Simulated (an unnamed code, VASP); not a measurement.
## InW2 in VASP and in the unnamed code

```xyz
3
Lattice="2.9428 0.0000 0.0000 -1.4714 2.5485 0.0000 -1.4714 0.8495 6.5234" Properties=species:S:1:pos:R:3 pbc="T T T"
In    0.0000    0.0000    0.0000
W    -1.4714    2.5485    4.1981
W     1.4714    0.8495    2.3252
```

Alike in both runs: functional PBEsol; k mesh 8 × 8 × 8; occupations fermi-dirac, width 0.0478 eV; no spin polarisation.

The unnamed code relaxed the structure, and its values are those at the end. VASP's run is a single point on that final structure, the one shown.

|  | VASP | unnamed code |
| --- | --- | --- |
| version | VASP 6.6.1 | unnamed code |
| potentials or method | VASP PAW PBE potentials, release 64 (In_d, W_sv) | PAW plane waves |
| plane-wave cutoff (eV) | 520 | 420 |
| valence electrons in the cell | 41 | 41 |

VASP gave:

- pressure (GPa): 20.7
- rms of the force components (eV/Å): 0.041

**Question.** Which values does the unnamed code return?

**Answer.** Pressure (GPa): 20.0; rms of the force components (eV/Å): 0.000.

The unnamed code warned: «structure_snapped_to_symmetry».

Caveats: so large a pressure means that the cell lies far from this level's equilibrium, or that cutoff or potentials fall short (VASP); the potentials were made for another functional, which shifts forces and pressure (VASP). Spin-orbit coupling is left out, which matters for the levels of W.
